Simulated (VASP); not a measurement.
# A VASP study of CsNi (AM05): structure first, properties next

Wanted: the relaxed cell of CsNi and its properties. The steps: first try, full relaxation (AM05), second relaxation, density, ELF and potential (AM05), band structure (AM05), density of states (AM05), bands along the symmetry lines (AM05 + SOC) and optical spectrum (AM05). The cell is generated by rule, not measured, and may not be a known phase. Left out of this account: 1 further run (elastic: elastic constants of a metal on too coarse a mesh).

Calculated with VASP 6.6.1; AM05, spin-polarised from a ferromagnetic start (one magnetic atom a cell); plane waves and PAW (Cs_sv, Ni), in the first sound run; inputs show where later runs differ.

Report form: the programs' logs are mostly left out.

**1. Starting point**

The structure is hexagonal, space group P6/mmm (No. 191). The conventional cell has a = 3.565 Å, b = 3.565 Å, c = 5.526 Å, α = 90.00°, β = 90.00°, γ = 120.00°. Cs has 2 Ni at 2.76 Å nearest. Nearest to Ni lie 2 Cs at 2.76 Å. Farther neighbours are not listed.

**2. First try**

This run is made with a changed input; what comes of it follows.

INCAR

```
SYSTEM = CsNi
PREC = Accurate
ENCUT = 400
EDIFF = 1E-06
NELM = 54
ISMEAR = 0
SIGMA = 0.05
LREAL = .FALSE.
ALGO = Normal
GGA = AM
NBANDS = 8
ISPIN = 2
MAGMOM = 0 1
LMAXMIX = 4
LORBIT = 11
LWAVE = .FALSE.
LCHARG = .FALSE.
IBRION = 2
NSW = 30
ISIF = 3
EDIFFG = -0.01
```

POSCAR

```
CsNi
1.0
    3.5649299600      0.0000000000      0.0000000000
   -1.7824649800      3.0873199100      0.0000000000
    0.0000000000      0.0000000000      5.5263101600
Cs Ni
1 1
Direct
    0.0000000000      0.0000000000      0.5000000000
    0.0000000000      0.0000000000      0.0000000000
```

KPOINTS

```
Automatic mesh
0
Gamma
7 7 4
0 0 0
```

The projector-augmented-wave data sets are Cs_sv and Ni (PBE family, release 64).

Command:

```console
$ mpirun -np 1 vasp_std
```

The job ended after 0.6 s (1 MPI rank of Intel Xeon 6975P-C (Granite Rapids), shared host).

The run ended with an error.

VASP's message: “The number of bands is not sufficient to hold all electrons. I am sorry, but this calculation does not make sense. If you want to”. No number of this run is used.

The fault in the input: too few bands (NBANDS = 8). Raise NBANDS over half the electron count, with some empty bands.

**3. Full relaxation (AM05)**

Properties are meant for the cell that this level of theory prefers, so cell and atoms are relaxed first (ISIF = 3) until forces and stress are small; EDIFFG sets the threshold.

INCAR: that of step 2 with these lines changed.

```diff
@@ -4,3 +4,3 @@
 EDIFF = 1E-06
-NELM = 54
+NELM = 100
 ISMEAR = 0
@@ -10,3 +10,3 @@
 GGA = AM
-NBANDS = 8
+NBANDS = 16
 ISPIN = 2
@@ -18,3 +18,3 @@
 IBRION = 2
-NSW = 30
+NSW = 60
 ISIF = 3
```

POSCAR is that of step 2.

KPOINTS is that of step 2.

Command:

```console
$ mpirun -np 1 vasp_std
```

The job ended after 78 s (1 MPI rank; peak memory 0.18 GiB).

The cell holds one magnetic atom, so no antiferromagnetic order fits into it. The k-mesh is coarse for a metal. LASPH is off, so gradient terms of the non-spherical density inside the spheres are left out; for open d or f shells this can shift gaps and moments. The PAW data sets were made with PBE, which is usual practice but a small mismatch for other functionals. After so large a change of volume the plane waves of the start cell no longer fit, so the final stress carries a basis-set error. The run keeps the 24 symmetry operations of its start, so it cannot find a distortion of lower symmetry.

Relaxation path:

```
step  energy less that of the first step (eV)  largest force (eV/Å)  pressure (GPa)  volume (Å³)
   1                                   0.0000                0.0000           -2.77        60.82
   2                                  -0.0676                0.0000           -1.58        56.30
   3                                  -0.0828                0.0000           -0.77        54.21
   4                                  -0.0621                0.0000            1.90        50.18
   5                                  -0.0847                0.0000           -0.37        53.39
   6                                  -0.0847                0.0000           -0.33        53.21
   7                                  -0.0951                0.0000           -0.01        51.99
   8                                  -0.0955                0.0000            0.04        51.72
   9                                  -0.0955                0.0000            0.00        51.69
  10                                  -0.0955                0.0000            0.09        51.63
  11                                  -0.0955                0.0000            0.01        51.76
```

```
conventional cell, symmetrised  before  after   change
                         a (Å)   3.565  3.367   -5.6 %
                         b (Å)   3.565  3.367   -5.6 %
                         c (Å)   5.526  5.272   -4.6 %
              volume (Å³/atom)   30.41  25.88  -14.9 %
```

Final coordinates:

```xyz
2
Lattice="3.3668 0.0000 0.0000 -1.6834 2.9158 0.0000 0.0000 0.0000 5.2722" Properties=species:S:1:pos:R:3 pbc="T T T"
Cs    0.0000    0.0000    2.6361
Ni    0.0000    0.0000    0.0000
```

This step gave:

| Item | Value |
| --- | --- |
| electrons | 19 |
| bands | 16 |
| irreducible k-points | 24 |
| symmetry operations | 24 |
| free energy (TOTEN) | -3.739 eV |
| energy at zero smearing | -3.739 eV |
| Fermi energy | 4.522 eV |
| pressure | 0.007774 GPa |
| moment of the cell, from the last line of the log | 0.1938 μB |
| metallic | yes |
| SCF cycles over all ionic steps | 110 |

Spin moment in the PAW sphere by atom:

```
atom  spin moment in the PAW sphere (μB)
 Cs1                              -0.003
 Ni2                               0.197
```

It ends with forces that vanish by symmetry and a pressure of 0.01 GPa.

**4. Second relaxation**

A relaxation keeps the plane waves of the cell it began with, so it is repeated from the new cell, on a basis made for it. The mesh changes with the cell too.

INCAR is that of step 3.

POSCAR

```
CsNi
1.0
    3.3668328075      0.0000000000      0.0000000000
   -1.6834164037      2.9157627432      0.0000000000
    0.0000000000      0.0000000000      5.2722068622
Cs Ni
1 1
Direct
    0.0000000000      0.0000000000      0.5000000000
    0.0000000000      0.0000000000      0.0000000000
```

KPOINTS

```
Automatic mesh
0
Gamma
8 8 4
0 0 0
```

Command:

```console
$ mpirun -np 1 vasp_std
```

It took 18 s on 1 MPI rank; peak memory 0.18 GiB.

The moments of the start collapse, so the state is non-magnetic; other starts or orders were not tried.

Step by step:

```
step  energy less that of the first step (eV)  largest force (eV/Å)  pressure (GPa)  volume (Å³)
   1                                   0.0000                0.0000           -0.14        51.76
   2                                  -0.0002                0.0000            0.02        51.59
```

```
conventional cell, symmetrised  before  after  change
                         a (Å)   3.367  3.367  +0.0 %
                         b (Å)   3.367  3.367  +0.0 %
                         c (Å)   5.272  5.255  -0.3 %
              volume (Å³/atom)   25.88  25.79  -0.3 %
```

Final coordinates:

```cif
data_structure
_symmetry_space_group_name_H-M 'P 1'
_symmetry_Int_Tables_number 1
_cell_length_a 3.3670
_cell_length_b 3.3670
_cell_length_c 5.2547
_cell_angle_alpha 90.000
_cell_angle_beta 90.000
_cell_angle_gamma 120.000
_cell_volume 51.59
loop_
_atom_site_label
_atom_site_type_symbol
_atom_site_fract_x
_atom_site_fract_y
_atom_site_fract_z
_atom_site_occupancy
Cs1 Cs 0.00000 0.00000 0.50000 1
Ni2 Ni 0.00000 0.00000 0.00000 1
```

This step gave:

| Item | Value |
| --- | --- |
| irreducible k-points | 30 |
| free energy (TOTEN) | -3.754 eV |
| energy at zero smearing | -3.753 eV |
| Fermi energy | 4.587 eV |
| pressure | 0.01837 GPa |
| SCF cycles over all ionic steps | 22 |

The spin moment in the PAW sphere vanishes on all atoms.

It ends with forces that vanish by symmetry and a pressure of 0.02 GPa.

**5. Density, ELF and potential (AM05)**

The relaxed cell gets a fresh self-consistent run, on a basis set for its own volume, to fix the density and to check the remaining stress.

INCAR: that of step 4 with these lines changed.

```diff
@@ -16,6 +16,5 @@
 LWAVE = .FALSE.
-LCHARG = .FALSE.
-IBRION = 2
-NSW = 60
-ISIF = 3
-EDIFFG = -0.01
+LCHARG = .TRUE.
+ISIF = 2
+LELF = .TRUE.
+LVHAR = .TRUE.
```

POSCAR

```
CsNi
1.0
    3.3669874878      0.0000000000      0.0000000000
   -1.6834937439      2.9158967003      0.0000000000
    0.0000000000      0.0000000000      5.2547366301
Cs Ni
1 1
Direct
    0.0000000000      0.0000000000      0.5000000000
    0.0000000000      0.0000000000      0.0000000000
```

KPOINTS is that of step 4.

Command:

```console
$ mpirun -np 1 vasp_std
```

It took 13 s on 1 MPI rank; peak memory 0.18 GiB.

With spin, VASP writes an ELF for each channel.

This step gave:

```yaml
scf_cycles: 15
free_energy_toten: -3.753 eV
energy_at_zero_smearing: -3.752 eV
pressure: 0.005097 GPa
moment_of_the_cell_from_the_last_line_of_the_log: 0 μB
```

Valence electrons inside each PAW sphere by angular momentum. Sphere charges, by row:

```
atom  s (e)  p (e)  d (e)  tot (e)
 Cs1  1.836   4.59  0.259    6.685
 Ni2  0.363  0.173  8.479    9.015
```

Valence density in the ac plane at fractional y = 0.000, with atoms of Cs and Ni within 0.2 Å of it. It is the smooth field of the valence electrons, not physical close to the nuclei.

Ten steps, logarithmic in the rise over the least value, from '_' (-1 e/Å³) to '@' (14 e/Å³), each cell a mean:
```
@@@@%%**++================++**%%@@
%%####++++================++++####
****++++====================++++**
++++++========================++++
++++++========================++++
++++++++====================++++++
++++++++++================++++++++
++++++++++++============++++++++++
++++++**++++++========++++++**++++
..--++++++++++========++++++++++--
__--++++**++++========++++**++++--
==++++**++++++========++++++**++++
++++++++++++============++++++++++
++++++++++================++++++++
++++++++====================++++++
++++++========================++++
++++++========================++++
++++++++====================++++++
####**++++================++++**##
@@@@%%**++================++**%%@@
@@@@%%##++================++##%%@@
```
Columns run along a (3.4 Å), rows up along c (5.3 Å). Atoms in or near the plane, at fractional coordinates: Cs at (0.00, 0.50), Ni at (0.00, 0.00).

ELF of up spins in the ac plane at fractional y = 0.000, with atoms of Cs and Ni within 0.2 Å of it. It is the smooth field of the valence electrons, not physical close to the nuclei.

Ten even steps from '0' (0.00) to '9' (0.90), each cell a mean:
```
00001112332111000
00012122332212100
11122222222222211
22222222222222222
33322211111122233
66654211001124566
99887531001357889
99999852002589999
67899973003799987
34799984114899974
24799984114899974
67899973003799987
89999862002689999
99988631001368899
77654311001134567
33332211111122333
22222222222222222
11222222222222221
00112122332212110
00011112332111100
00001112332111000
```
Columns run along a (3.4 Å), rows up along c (5.3 Å). Atoms in or near the plane, at fractional coordinates: Cs at (0.00, 0.50), Ni at (0.00, 0.00).

Electrostatic potential energy in the ac plane at fractional y = 0.000, with atoms of Cs and Ni within 0.2 Å of it. With pseudopotentials it is smooth inside the atoms' cores, unlike the true potential.

Values in eV, 21 rows by 14 columns, each cell a mean:
```
-66 -64 -44 -16  -4   2   3   4   3   1  -5 -20 -50 -65
-54 -46 -25  -9  -1   2   3   4   3   1  -3 -11 -28 -49
-23 -18 -10  -4   0   2   3   4   3   2   0  -5 -11 -19
 -8  -6  -3  -1   1   2   3   3   3   2   1  -1  -4  -6
 -5  -4  -3  -1   0   2   2   2   2   1   0  -1  -3  -5
-10  -9  -7  -4  -1   0   1   1   1   0  -2  -4  -7  -9
-19 -17 -14  -9  -5  -2   0   0  -1  -2  -5 -10 -14 -18
-28 -26 -23 -17 -10  -4  -2  -2  -2  -5 -11 -18 -23 -27
-33 -31 -28 -22 -14  -7  -3  -3  -4  -8 -16 -23 -28 -32
-36 -34 -30 -25 -17  -8  -4  -3  -5 -10 -18 -26 -31 -35
-36 -35 -31 -25 -17  -8  -4  -3  -5 -10 -19 -26 -31 -35
-34 -32 -28 -23 -15  -7  -4  -3  -4  -8 -16 -24 -29 -32
-29 -27 -24 -18 -11  -5  -2  -2  -3  -6 -12 -19 -24 -28
-22 -20 -17 -11  -6  -2  -1  -1  -1  -3  -7 -12 -17 -21
-12 -10  -8  -4  -2   0   1   1   1   0  -2  -5  -8 -11
 -6  -5  -3  -2   0   1   2   2   2   1   0  -2  -4  -5
 -6  -5  -3  -1   1   2   3   3   3   2   1  -1  -3  -5
-17 -13  -8  -3   0   2   3   4   3   2   0  -3  -9 -14
-48 -39 -21  -8  -1   2   3   4   3   2  -2 -10 -24 -42
-66 -63 -40 -15  -3   2   3   4   3   1  -5 -18 -46 -65
-66 -66 -50 -20  -4   2   3   4   3   1  -6 -24 -55 -66
```
Columns run along a (3.4 Å; values clipped at the 3rd and 97th percentile), rows up along c (5.3 Å). Atoms in or near the plane, at fractional coordinates: Cs at (0.00, 0.50), Ni at (0.00, 0.00).

In this run the pressure is 0.01 GPa, small enough to go on.

**6. Band structure (AM05)**

The mesh alone shows little of the dispersion and can miss band extrema, so KPOINTS_OPT adds a path through the symmetry points after the self-consistent cycle.

INCAR: that of step 5 with these lines changed.

```diff
@@ -10,3 +10,3 @@
 GGA = AM
-NBANDS = 16
+NBANDS = 22
 ISPIN = 2
@@ -16,5 +16,2 @@
 LWAVE = .FALSE.
-LCHARG = .TRUE.
-ISIF = 2
-LELF = .TRUE.
-LVHAR = .TRUE.
+LCHARG = .FALSE.
```

POSCAR is that of step 5.

KPOINTS is that of step 5.

KPOINTS_OPT

```
Line mode
16
Line-mode
Reciprocal
  0.00000000   0.00000000   0.00000000 GAMMA
  0.50000000   0.00000000   0.00000000 M

  0.50000000   0.00000000   0.00000000 M
  0.33333333   0.33333333   0.00000000 K

  0.33333333   0.33333333   0.00000000 K
  0.00000000   0.00000000   0.00000000 GAMMA

  0.00000000   0.00000000   0.00000000 GAMMA
  0.00000000   0.00000000   0.50000000 A

  0.00000000   0.00000000   0.50000000 A
  0.50000000   0.00000000   0.50000000 L

  0.50000000   0.00000000   0.50000000 L
  0.33333333   0.33333333   0.50000000 H

  0.33333333   0.33333333   0.50000000 H
  0.00000000   0.00000000   0.50000000 A

  0.50000000   0.00000000   0.50000000 L
  0.50000000   0.00000000   0.00000000 M

  0.33333333   0.33333333   0.00000000 K
  0.33333333   0.33333333   0.50000000 H
```

Command:

```console
$ mpirun -np 1 vasp_std
```

Run time: 51 s. Hardware: 1 MPI rank; peak memory 0.2 GiB.

Numbers from this step:

| Quantity | Value |
| --- | --- |
| bands | 22 |
| pressure | 0.01730 GPa |

Both spin channels agree. Electronic bands along the path, in eV, zero at the Fermi level; # counts the bands kept:

```
          point     #4     #5     #6     #7     #8    #9   #10   #11
              Γ  -1.69  -0.89  -0.89  -0.71  -0.71  1.77  4.44  4.44
0.47 of the way  -1.50  -1.30  -0.95  -0.81  -0.50  1.85  3.84  5.06
              M  -1.59  -1.49  -1.03  -0.23   0.59  1.39  1.40  2.36
0.47 of the way  -1.52  -1.21  -1.18  -0.46   1.34  1.92  2.10  2.55
              K  -1.57  -1.48  -0.79  -0.79   1.77  3.21  3.21  3.28
0.53 of the way  -1.43  -1.38  -1.01  -0.88  -0.39  2.75  3.61  3.95
              Γ  -1.69  -0.89  -0.89  -0.71  -0.71  1.77  4.44  4.44
0.53 of the way  -1.17  -0.79  -0.79  -0.70  -0.70  1.48  3.80  4.42
              A  -0.71  -0.71  -0.69  -0.69   0.48  1.04  1.57  4.41
0.53 of the way  -1.01  -0.85  -0.76  -0.45   0.42  1.36  2.58  3.72
              L  -1.17  -1.12  -0.79  -0.34  -0.23  0.33  3.41  3.96
0.53 of the way  -1.12  -1.10  -0.88  -0.37   0.11  2.28  2.58  4.19
              H  -1.08  -1.01  -1.01  -0.43   1.02  1.02  4.43  4.44
0.47 of the way  -1.04  -0.91  -0.80  -0.38   0.40  2.72  2.91  3.84
              A  -0.71  -0.71  -0.69  -0.69   0.48  1.04  1.57  4.41
      jump to L  -1.17  -1.12  -0.79  -0.34  -0.23  0.33  3.41  3.96
0.53 of the way  -1.43  -0.98  -0.93  -0.23   0.12  0.49  1.67  4.18
              M  -1.59  -1.49  -1.03  -0.23   0.59  1.39  1.40  2.36
      jump to K  -1.57  -1.48  -0.79  -0.79   1.77  3.21  3.21  3.28
0.47 of the way  -1.43  -0.97  -0.82  -0.82   1.75  1.75  2.21  4.77
              H  -1.08  -1.01  -1.01  -0.43   1.02  1.02  4.43  4.44
```

Of the projections kept (Cs, Ni), the largest for each band there; the rest of the weight can lie on other orbitals:

```
point       #4       #5       #6       #7       #8       #9      #10      #11
    Γ  Ni 0.91  Ni 0.99  Ni 0.99  Ni 1.00  Ni 1.00  Cs 0.74  Cs 0.97  Cs 0.97
    M  Ni 0.91  Ni 0.93  Ni 0.98  Ni 1.00  Cs 0.56  Ni 0.86  Ni 0.85  Ni 0.62
    K  Ni 0.94  Ni 0.92  Ni 0.99  Ni 0.99  Ni 0.87  Ni 0.77  Ni 0.77  Cs 0.51
    Γ  Ni 0.91  Ni 0.99  Ni 0.99  Ni 1.00  Ni 1.00  Cs 0.74  Cs 0.97  Cs 0.97
    A  Ni 0.99  Ni 0.99  Ni 1.00  Ni 1.00  Ni 0.83  Cs 0.71  Cs 0.72  Cs 1.00
    L  Ni 0.99  Cs 0.53  Ni 0.99  Ni 0.97  Ni 1.00  Cs 1.00  Ni 0.81  Cs 0.52
```

There is no gap at this level.

Of the bands kept, 1 crosses the Fermi level on this path.

**7. Density of states (AM05)**

A density of states needs more k-points than a total energy; ISMEAR = -5 takes tetrahedra, and LORBIT projects the states on the PAW spheres. The mesh is finer than in the run before.

INCAR: that of step 6 with these lines changed.

```diff
@@ -5,3 +5,3 @@
 NELM = 100
-ISMEAR = 0
+ISMEAR = -5
 SIGMA = 0.05
@@ -17 +17,2 @@
 LCHARG = .FALSE.
+NEDOS = 2001
```

POSCAR is that of step 6.

KPOINTS

```
Automatic mesh
0
Gamma
11 11 6
0 0 0
```

Command:

```console
$ mpirun -np 1 vasp_std
```

Run time: 32 s. Hardware: 1 MPI rank; peak memory 0.22 GiB.

With tetrahedra the forces and stress of a metal are not exact derivatives of the energy.

This step gave:

```yaml
scf_cycles: 14
irreducible_k_points: 64
free_energy_toten: -3.714 eV
fermi_energy: 4.546 eV
pressure: 0.5155 GPa
dos_at_the_fermi_level: 1.700 states/eV/cell
```

The density of states has structure finer than the step of the table below, so its rows give means over 0.5 eV, whole bins alone (the curve runs from -12.0 to 7.98 eV). Peaks (eV: height): total -11.96: 3.10, -10.55: 3.89, -0.91: 14.8, 2.46: 2.82; Ni d -0.91: 12.7; Cs p -11.96: 2.14, -11.19: 1.51, -10.55: 2.83, -10.11: 2.42, -9.39: 1.50.

States under -12.0 eV and over 8.0 eV are left out; both spin channels agree and are summed. Density of states against energy, zero at the Fermi level; means over each step; values in states/eV/cell:

```
energy (eV)   total     Ni d     Cs p
      -11.5   0.731  0.00541    0.505
      -11.0    1.51   0.0156     1.06
      -10.5    2.95   0.0492     2.16
      -10.0    1.70   0.0125     1.30
       -9.5    1.45  0.00394     1.18
       -9.0    1.00  0.00274    0.839
       -8.5   0.613  0.00178    0.533
       -8.0       0        0        0
       -7.5       0        0        0
       -7.0       0        0        0
       -6.5       0        0        0
       -6.0       0        0        0
       -5.5       0        0        0
       -5.0       0        0        0
       -4.5       0        0        0
       -4.0       0        0        0
       -3.5  0.0544   6.8e-4   7.6e-4
       -3.0   0.201  0.00917  0.00484
       -2.5   0.447   0.0705   0.0150
       -2.0    1.22    0.485   0.0237
       -1.5    4.48     3.02   0.0257
       -1.0    9.98     8.51   0.0571
       -0.5    5.20     4.50   0.0637
        0.0    1.59    0.999   0.0563
        0.5   0.959    0.398   0.0275
        1.0   0.855    0.131   0.0124
        1.5   0.857   0.0807   0.0178
        2.0    1.65    0.172   0.0413
        2.5    2.55    0.262   0.0918
        3.0    1.69    0.214   0.0734
        3.5    1.00    0.102   0.0527
        4.0    1.86    0.111   0.0911
        4.5    1.77    0.111    0.108
        5.0    1.49   0.0806   0.0770
        5.5    1.41   0.0658   0.0612
        6.0    1.50   0.0550   0.0609
        6.5    1.67   0.0597   0.0843
        7.0    1.40   0.0474   0.0646
        7.5    1.58   0.0486   0.0708
```

The finer mesh and the other smearing move the Fermi level by -0.04 eV from the 8×8×4 run, a small shift, which tests the Fermi level alone. Of the states within 0.3 eV of the Fermi level, the largest shares in the PAW spheres are Ni d 63 %. The rest lies in smaller channels or between the spheres.

[end of part 1 of 2]

[Lines on the potential files, build, host, timing and source positions are cut from VASP's logs without a mark.]

[Logs are printed without paths, hosts, clocks, repeated set-up lines and the standing remarks that a program may print on its own settings, such as how far it seeks lower states.]

[Hosts, paths, dates, database ids (printed as entryN), source tags and the programs' standing remarks are cut or masked in the printed files.]

[A measured line is paired with the nearest computed mode of its activity, which favours agreement.]

[In band tables of VASP the shares of atoms and orbitals are scaled to a sum of 1 inside the atoms' spheres.]
